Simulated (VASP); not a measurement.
All values below come from PBE GGA with D3 dispersion (Becke-Johnson damping), VASP's PBE PAW potentials (set 64) (plane waves; VASP).

Input for VASP

**POSCAR**
```
TiSe2 monolayer
1
    3.4944154951    -0.0000000000     0.0000000000
   -1.7472077475     3.0262526507    -0.0000000000
   -0.0000000000     0.0000000000    19.5657512593
Se Ti
2 1
Direct
  0.6666670000   0.3333330000   0.4203620759
  0.3333330000   0.6666670000   0.5796379241
  1.0000000000   0.0000000000   0.5000000000
```

**INCAR**
```
SYSTEM  =  TiSe2 monolayer
LASPH  =  .TRUE.   ! aspherical one-centre terms
IDIPOL  =  3
ENCUT  =  400   ! plane-wave cut-off (eV)
EDIFF  =  1E-6
ISIF  =  2   ! forces and stress, cell fixed
DIPOL  =  0.5 0.5 0.5
LORBIT  =  11
NELM  =  100
ISYM  =  0
PREC  =  Accurate
LWAVE  =  .FALSE.
LVHAR  =  .TRUE.
ALGO  =  Normal
LCHARG  =  .FALSE.
SIGMA  =  0.1
ISMEAR  =  1   ! Methfessel-Paxton
LDIPOL  =  .TRUE.
IVDW  =  12   ! D3, Becke-Johnson
LMAXMIX  =  4
LREAL  =  .FALSE.   ! projection in real space or not
GGA  =  PE   ! PBE
```

File KPOINTS:
```
Regular mesh
0
G
18 18 1
```

KPOINTS_OPT:
```
k-points along high-symmetry lines
15
Line-mode
Reciprocal
  0.000000   0.000000   0.000000 ! GAMMA
  0.500000   0.000000   0.000000 ! M

  0.500000   0.000000   0.000000 ! M
  0.333333   0.333333   0.000000 ! K

  0.333333   0.333333   0.000000 ! K
  0.000000   0.000000   0.000000 ! GAMMA
```

POTCAR, in this order: Se Ti_sv (PBE.64 set). Program: vasp_std.

The run wrote:

File OUTCAR:
```
 ion  position               nearest neighbor table
   1  0.667  0.333  0.420-   3 2.55   3 2.55   3 2.55
   2  0.333  0.667  0.580-   3 2.55   3 2.55   3 2.55
   3  0.000  0.000  0.500-   1 2.55   2 2.55   1 2.55   2 2.55   1 2.55   2 2.55
 Subroutine IBZKPT returns following result:
 Found    164 irreducible k-points:

 Following reciprocal coordinates:
            Coordinates               Weight
  0.000000  0.000000  0.000000      1.000000
  0.055556  0.000000  0.000000      2.000000
  0.000000  0.055556  0.000000      2.000000
 -0.055556  0.055556  0.000000      2.000000
  0.111111  0.000000  0.000000      2.000000
  0.000000  0.111111  0.000000      2.000000
 -0.111111  0.111111  0.000000      2.000000
  0.166667  0.000000  0.000000      2.000000
  0.000000  0.166667  0.000000      2.000000
 -0.166667  0.166667  0.000000      2.000000
  0.222222  0.000000  0.000000      2.000000
  0.000000  0.222222  0.000000      2.000000
 -0.222222  0.222222  0.000000      2.000000
  0.277778  0.000000  0.000000      2.000000
  0.000000  0.277778  0.000000      2.000000
 -0.277778  0.277778  0.000000      2.000000
  0.333333  0.000000  0.000000      2.000000
  0.000000  0.333333  0.000000      2.000000
 -0.333333  0.333333  0.000000      2.000000
  0.388889  0.000000  0.000000      2.000000
  0.000000  0.388889  0.000000      2.000000
 -0.388889  0.388889  0.000000      2.000000
  0.444444  0.000000  0.000000      2.000000
  0.000000  0.444444  0.000000      2.000000
 -0.444444  0.444444  0.000000      2.000000
  0.500000  0.000000  0.000000      1.000000
  0.000000  0.500000  0.000000      1.000000
  0.500000  0.500000  0.000000      1.000000
  0.055556  0.055556  0.000000      2.000000
 -0.055556  0.111111  0.000000      2.000000
 -0.111111  0.055556  0.000000      2.000000
  0.111111  0.055556  0.000000      2.000000
 -0.055556  0.166667  0.000000      2.000000
 -0.166667  0.111111  0.000000      2.000000
 -0.111111  0.166667  0.000000      2.000000
  0.055556  0.111111  0.000000      2.000000
  0.166667 -0.055556  0.000000      2.000000
  0.166667  0.055556  0.000000      2.000000
 -0.055556  0.222222  0.000000      2.000000
 -0.222222  0.166667  0.000000      2.000000
   k-points           NKPTS =    164   k-points in BZ     NKDIM =    164   number of bands    NBANDS=     16
   number of dos      NEDOS =    301   number of ions     NIONS =      3
   total plane-waves  NPLWV =  73728
   dimension x,y,z NGX =    24 NGY =   24 NGZ =  128
   dimension x,y,z NGXF=    48 NGYF=   48 NGZF=  256
   ions per type =               2   1
   PREC   = accura    normal or accurate (medium, high low for compatibility)
   ISTART =      0    job   : 0-new  1-cont  2-samecut
   ICHARG =      2    charge: 1-file 2-atom 10-const
   ISPIN  =      1    spin polarized calculation?
   LNONCOLLINEAR =      F non collinear calculations
   LSORBIT =      F    spin-orbit coupling
   INIWAV =      1    electr: 0-lowe 1-rand  2-diag
   ENCUT  =  400.0 eV  29.40 Ry    5.42 a.u.   5.70  5.70 31.91*2*pi/ulx,y,z
   NELM   =    100;   NELMIN=  2; NELMDL= -5     # of ELM steps
   EDIFF  = 0.1E-05   stopping-criterion for ELM
   LREAL  =      F    real-space projection
   NLSPLINE    = F    spline interpolate recip. space projectors
   LMAXMIX     =    4 max onsite mixed and CHGCAR
   VOSKOWN=      0    Vosko Wilk Nusair interpolation
   EDIFFG = 0.1E-04   stopping-criterion for IOM
   NSW    =      0    number of steps for IOM
   NBLOCK =      1;   KBLOCK =      1    inner block; outer block
   IBRION =     -1    ionic relax: 0-MD 1-quasi-New 2-CG
   NFREE  =      0    steps in history (QN), initial steepest desc. (CG)
   ISIF   =      2    stress and relaxation
...
```

### OSZICAR
```
       N       E                     dE             d eps       ncg     rms          rms(c)
DAV:   1     0.152727805063E+03    0.15273E+03   -0.10289E+04  6544   0.998E+02
DAV:   2    -0.486229549391E+00   -0.15321E+03   -0.15166E+03  7000   0.261E+02
DAV:   3    -0.203051475414E+02   -0.19819E+02   -0.19582E+02  9440   0.853E+01
DAV:   4    -0.211751186461E+02   -0.86997E+00   -0.86957E+00  7304   0.170E+01
DAV:   5    -0.212363490117E+02   -0.61230E-01   -0.61230E-01  8152   0.339E+00    0.126E+01
DAV:   6    -0.197696566533E+02    0.14667E+01   -0.45016E+01  7208   0.488E+01    0.116E+01
DAV:   7    -0.186841747605E+02    0.10855E+01   -0.33854E+01  7520   0.387E+01    0.561E+00
DAV:   8    -0.182232768325E+02    0.46090E+00   -0.52277E+00  6288   0.171E+01    0.186E+00
DAV:   9    -0.181892296598E+02    0.34047E-01   -0.21889E-01  6136   0.390E+00    0.810E-01
DAV:  10    -0.181830791708E+02    0.61505E-02   -0.55239E-02  7480   0.156E+00    0.221E-01
DAV:  11    -0.181824361803E+02    0.64299E-03   -0.59396E-03  6424   0.580E-01    0.170E-01
DAV:  12    -0.181818286385E+02    0.60754E-03   -0.33416E-03  7568   0.388E-01    0.336E-02
DAV:  13    -0.181817390526E+02    0.89586E-04   -0.69407E-04  6344   0.132E-01    0.250E-02
DAV:  14    -0.181819090845E+02   -0.17003E-03   -0.32966E-04  7768   0.102E-01    0.272E-02
DAV:  15    -0.181821141422E+02   -0.20506E-03   -0.10750E-04  6336   0.729E-02    0.109E-02
DAV:  16    -0.181821811362E+02   -0.66994E-04   -0.77913E-06  6400   0.171E-02    0.443E-03
DAV:  17    -0.181822359281E+02   -0.54792E-04   -0.40497E-06  5624   0.913E-03    0.351E-03
DAV:  18    -0.181822448751E+02   -0.89469E-05   -0.23589E-06  5448   0.673E-03    0.227E-03
DAV:  19    -0.181822677476E+02   -0.22873E-04   -0.18412E-06  4856   0.498E-03    0.202E-03
DAV:  20    -0.181822764065E+02   -0.86589E-05   -0.56457E-07  4048   0.498E-03    0.117E-03
DAV:  21    -0.181822915184E+02   -0.15112E-04   -0.10307E-06  4832   0.339E-03    0.440E-04
DAV:  22    -0.181822939111E+02   -0.23926E-05   -0.93078E-08  3832   0.110E-03    0.311E-04
DAV:  23    -0.181822958861E+02   -0.19751E-05   -0.94675E-08  3832   0.854E-04    0.136E-04
DAV:  24    -0.181822963958E+02   -0.50969E-06   -0.25554E-08  3256   0.653E-04
   1 F= -.19098549E+02 E0= -.19098690E+02  d E =0.421705E-03
       N       E                     dE             ncg
```

OUTCAR:
```
------------------------ aborting loop because EDIFF is reached ----------------------------------------
 Edisp (eV)   -0.91625
  FORCE on cell =-STRESS in cart. coord.  units (eV):
  Direction    XX          YY          ZZ          XY          YZ          ZX
  --------------------------------------------------------------------------------------
  Total      -0.16671    -0.16672     0.01608    -0.00002    -0.00002     0.00003
  in kB      -1.29088    -1.29101     0.12454    -0.00013    -0.00014     0.00025
  external pressure =       -0.82 kB  Pullay stress =        0.00 kB
  volume of cell :      206.91
      direct lattice vectors                 reciprocal lattice vectors
     3.494415495  0.000000000  0.000000000     0.286170892  0.165220838  0.000000000
    -1.747207748  3.026252651  0.000000000     0.000000000  0.330441677  0.000000000
     0.000000000  0.000000000 19.565751259     0.000000000  0.000000000  0.051109717
  FREE ENERGIE OF THE ION-ELECTRON SYSTEM (eV)
  ---------------------------------------------------
  free  energy   TOTEN  =       -19.0985494042 eV

  energy  without entropy=      -19.0989711091  energy(sigma->0) =      -19.09868997

 total charge

# of ion       s       p       d       tot
------------------------------------------
    1        1.473   2.362   0.034   3.869
    2        1.473   2.362   0.034   3.869
    3        2.181   6.166   1.831  10.177
--------------------------------------------------
tot          5.127  10.889   1.898  17.914
```
(Selected blocks of OUTCAR.)

The cell holds a wide vacuum, so values per volume refer to the whole cell.

The cell is a sheet with vacuum, built from a generated structure.
